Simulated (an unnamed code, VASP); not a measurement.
# Ag (Ag wire along [110], 4 atoms a period): VASP beside the unnamed code, part 2 of 2

Wanted: the spread between two codes on one cell, functional and k mesh. Of the first pair: The structure shown is the start of the unnamed-code relaxation below; VASP solves that cell, so the two are compared at the walk's first step.

VASP 6.6.1 and the unnamed code.

So far: The structure; the unnamed code: relaxation, PBE; VASP: single point, PBE, start cell, pair 1.

### 3. VASP: single point, PBE, start cell, pair 1 (continued)

Level of this step: PBE; plane waves and PAW (Ag) (VASP).

Numbers of over 12 decimals in the logs are rounded to 6 here.

Parts of OUTCAR (step 3):

```text
ion  position               nearest neighbor table
   1  0.311  0.500  0.000-   4 2.93   4 2.93   3 2.93   3 2.93
   2  0.689  0.500  0.000-   4 2.93   4 2.93   3 2.93   3 2.93
   3  0.500  0.349  0.500-   4 2.93   2 2.93   1 2.93   1 2.93   2 2.93
   4  0.500  0.651  0.500-   1 2.93   2 2.93   3 2.93   1 2.93   2 2.93

  LATTYP: Found a simple orthorhombic cell.
 ALAT       =     2.9344930000
 B/A-ratio  =     3.3170977065
 C/A-ratio  =     3.7314793390

 Subroutine GETGRP returns: Found  8 space group operations
 (whereof  4 operations were pure point group operations)

The static configuration has the point symmetry C_2v.
 The point group associated with its full space group is D_2h.

 Found     15 irreducible k-points:

   k-points           NKPTS =     15   k-points in BZ     NKDIM =     15   number of bands    NBANDS=     28

   dimension x,y,z NGX =    72 NGY =   64 NGZ =   20
   dimension x,y,z NGXF=   144 NGYF=  128 NGZF=   40

   ENCUT  =  400.0 eV  29.40 Ry    5.42 a.u.  17.86 15.87  4.79*2*pi/ulx,y,z

   NELECT =      44.0000    total number of electrons

 k-points in reciprocal lattice and weights: Automatic mesh
   0.00000000  0.00000000  0.00000000       0.036
   0.00000000  0.00000000  0.03571429       0.071
   0.00000000  0.00000000  0.07142857       0.071
   0.00000000  0.00000000  0.10714286       0.071
   0.00000000  0.00000000  0.14285714       0.071
   0.00000000  0.00000000  0.17857143       0.071
   0.00000000  0.00000000  0.21428571       0.071
   0.00000000  0.00000000  0.25000000       0.071
   0.00000000  0.00000000  0.28571429       0.071
[...]
0.00000000  0.00000000  0.46428571       0.071
   0.00000000  0.00000000  0.50000000       0.036

 average (electrostatic) potential at core
       1 -80.0657       2 -80.0657       3 -80.0370       4 -80.0370

 E-fermi :  -1.4202

 k-point     1 :       0.0000    0.0000    0.0000
  band No.  band energies     occupation
    ...
     19      -4.3607      2.00000
     20      -4.2497      2.00000
     21      -4.2467      2.00000
     22      -3.2132      2.00000
     23      -2.3594      2.00000
     24      -1.0339      0.00088
     25       0.1156      0.00000
     26       0.1367      0.00000
     27       1.6343      0.00000
     28       2.6377      0.00000

 k-point     2 :       0.0000    0.0000    0.0357
  band No.  band energies     occupation
    ...
     19      -4.3683      2.00000
     20      -4.2631      2.00000
     21      -4.2630      2.00000
     22      -3.1850      2.00000
     23      -2.3360      2.00000
     24      -1.0077      0.00052
     25       0.1568      0.00000
     26       0.1693      0.00000
     27       1.6720      0.00000
     28       2.6612      0.00000

 k-point     3 :       0.0000    0.0000    0.0714
  band No.  band energies     occupation
    ...
     19      -4.3880      2.00000
     20      -4.3072      2.00000
     21      -4.2987      2.00000
     22      -3.1040      2.00000
     23      -2.2669      2.00000
     24      -0.9302      0.00011
     25       0.2660      0.00000
     26       0.2777      0.00000
     27       1.7835      0.00000
     28       2.7314      0.00000

  Total       -2.0640036     -0.7343203     -4.0863517      0.0000000      0.0000000      0.0000000
  in kB      -10.5726166     -3.7614699    -20.9318582      0.0000000      0.0000000      0.0000000
  external PRESSURE =     -11.7553149 kB  Pullay stress =       0.0000000 kB

  energy-cutoff  :      400.00
  volume of cell :      312.78
      direct lattice vectors                 reciprocal lattice vectors
    10.950000000  0.000000000  0.000000000     0.091324201  0.000000000  0.000000000
     0.000000000  9.734000000  0.000000000     0.000000000  0.102732690  0.000000000
     0.000000000  0.000000000  2.934493000     0.000000000  0.000000000  0.340774369

 POSITION                                       TOTAL-FORCE (eV/Angst)
 -----------------------------------------------------------------------------------
      3.40000      4.86725      0.00000         0.506515      0.000000      0.000000
      7.55000      4.86725      0.00000        -0.506515      0.000000      0.000000
      5.47500      3.40000      1.46725         0.000000      0.283469      0.000000
      5.47500      6.33449      1.46725         0.000000     -0.283469      0.000000
 -----------------------------------------------------------------------------------
    total drift:                                0.000000      0.000485     -0.000301

  FREE ENERGIE OF THE ION-ELECTRON SYSTEM (eV)
  ---------------------------------------------------
  free  energy   TOTEN  =        -7.9922585807 eV

  energy  without entropy=       -7.9829122219  energy(sigma->0) =       -7.98758540

 total charge
# of ion       s       p       d       tot
------------------------------------------
    1        0.413   0.125   9.223   9.760
    2        0.413   0.125   9.223   9.760
    3        0.399   0.149   9.216   9.764
    4        0.399   0.149   9.216   9.764
--------------------------------------------------
tot          1.623   0.547  36.878  39.049

[... 3 further parts left out ...]
```

### 4. Differences

Known differences besides the potentials themselves: the data sets hold 76 valence electrons in the unnamed code (on its PAW soft_1 files) and 44 in VASP; the cutoff is 420 eV in the unnamed code and 400 eV in VASP. Total energies have different zeros and are not compared.

Forces (eV/Å; atoms numbered as in POSCAR):

```csv
atom,"unnamed code x, y, z","VASP x, y, z"
Ag1,"0.502, 0.000, 0.000","0.507, 0.000, 0.000"
Ag2,"-0.502, 0.000, 0.000","-0.507, 0.000, 0.000"
Ag3,"0.000, 0.280, 0.000","0.000, 0.283, 0.000"
Ag4,"0.000, -0.280, 0.000","0.000, -0.283, 0.000"
```

The forces differ by 2.5 meV/Å r.m.s., which is 1.1 % of the r.m.s. force of 0.237 eV/Å (both taken over all components).

### 5. The unnamed code: relaxation, PBE

This run makes the geometry at which the two programs are then compared. The cell compared in this pair holds 298.87 Å³, against 312.78 Å³ for the pair before.

The structure compared here is the end of the unnamed-code relaxation.

This is the run of step 2 again, met here at its other cell.

### 6. VASP: single point, PBE, cell relaxed in part, pair 2

The same cell, functional, mesh and smearing now go to VASP, with its own data sets.

INCAR

```
SYSTEM = Ag
PREC = Accurate
ENCUT = 500
EDIFF = 1E-06
NELM = 120
ISMEAR = -1
SIGMA = 0.05
LREAL = .FALSE.
ALGO = Normal
GGA = PE
NBANDS = 28
LASPH = .TRUE.
LORBIT = 11
LWAVE = .FALSE.
LCHARG = .FALSE.
ISIF = 2
GGA_COMPAT = .FALSE.
```

POSCAR

```
Ag
1.0
   10.9500000000      0.0000000000      0.0000000000
    0.0000000000      9.7340000000      0.0000000000
    0.0000000000      0.0000000000      2.8040318490
Ag
4
Direct
    0.3253000566      0.5000253308      0.0000000000
    0.6746999434      0.5000253308      0.0000000000
    0.5000000000      0.3405431185      0.5000000000
    0.5000000000      0.6595075430      0.5000000000
```

KPOINTS

```
Automatic mesh
0
Gamma
1 1 28
0 0 0
```

PAW data sets: Ag (PBE family, release 64).

On the command line:

```console
mpirun -np 1 vasp_std
```

The program printed:

```text
[... set-up lines as in an earlier step ...]
 entering main loop
       N       E                     dE             d eps       ncg     rms          rms(c)
DAV:   1     0.256168977897E+03    0.25617E+03   -0.17350E+04   840   0.121E+03
DAV:   2     0.353453791842E+01   -0.25263E+03   -0.23883E+03  1052   0.246E+02
DAV:   3    -0.858004680289E+01   -0.12115E+02   -0.11950E+02   912   0.541E+01
DAV:   4    -0.872957443723E+01   -0.14953E+00   -0.14937E+00   940   0.642E+00
[...]
DAV:  15    -0.814920977779E+01   -0.50166E-04   -0.45526E-06   696   0.722E-03    0.152E-03
DAV:  16    -0.814921879095E+01   -0.90132E-05   -0.10911E-06   612   0.352E-03    0.504E-04
DAV:  17    -0.814921938916E+01   -0.59821E-06   -0.94938E-08   636   0.125E-03
   1 F= -.81492194E+01 E0= -.81458885E+01  d E =-.666171E-02
```

Hardware: 1 MPI rank of Intel Xeon 6975P-C (Granite Rapids), shared host.

OUTCAR, selected parts (step 6):

```text
  Total        0.1195494      0.3077418      0.0001395      0.0000000      0.0000000      0.0000000
  in kB        0.6408692      1.6497141      0.0007478      0.0000000      0.0000000      0.0000000
  external PRESSURE =       0.7637770 kB  Pullay stress =       0.0000000 kB

 POSITION                                       TOTAL-FORCE (eV/Angst)
 -----------------------------------------------------------------------------------
      3.56204      4.86725      0.00000         0.009839     -0.000000      0.000000
      7.38796      4.86725      0.00000        -0.009839     -0.000000      0.000000
      5.47500      3.31485      1.40202         0.000000      0.001034      0.000000
      5.47500      6.41965      1.40202         0.000000     -0.001034      0.000000
 -----------------------------------------------------------------------------------
    total drift:                               -0.000000     -0.000003      0.000000

  FREE ENERGIE OF THE ION-ELECTRON SYSTEM (eV)
  ---------------------------------------------------
  free  energy   TOTEN  =        -8.1492193892 eV

  energy  without entropy=       -8.1425576820  energy(sigma->0) =       -8.14588854

[... 1 part as in an earlier step ...]

[... 2 further parts left out ...]
[key lines of the parts left out:]
E-fermi :  -1.3513
```

### 7. Comparison

What differs besides the data sets and the points named for the pairs above, as far as they apply: the data sets hold 76 valence electrons in the unnamed code (on its PAW soft_1 files) and 44 in VASP; the cutoff is 420 eV in the unnamed code and 500 eV in VASP; the unnamed code's pressure holds a Pulay correction, VASP's none. Total energies have different zeros and are not compared.

The two programs side by side:

```
      quantity  unnamed  VASP  difference
pressure (GPa)    0.11  0.08       +0.03
```

The largest component of a force difference here is 12 meV/Å.

### 8. Outcome

| Item | Value |
| --- | --- |
| r.m.s. force difference (single point, PBE, start cell, pair 1) | 1.1 % of the r.m.s. force |
| difference in pressure (single point, PBE, cell relaxed in part, pair 2) | 0.033 GPa |
| r.m.s. force difference (single point, PBE, cell relaxed in part, pair 2) | 6.4 meV/Å |

The r.m.s. force difference is 6.4 meV/Å (single point, PBE, cell relaxed in part, pair 2), within the 12 meV/Å picked in this series as the mark of a large difference. The data sets hold unlike numbers of valence electrons (76 in the unnamed code and 44 in VASP), so part of the differences may come from the potentials. How closely two codes agree says nothing of how well the functional describes the real material.

[Lines on the potential files, build, host, timing and source positions are cut from VASP's logs without a mark.]

[Logs are printed without paths, hosts, clocks, repeated set-up lines and the standing remarks that a program may print on its own settings, such as how far it seeks lower states.]

[Hosts, paths, dates, database ids (printed as entryN), source tags and the programs' standing remarks are cut or masked in the printed files.]

[VASP runs that did not converge can be left out without a line of their own.]
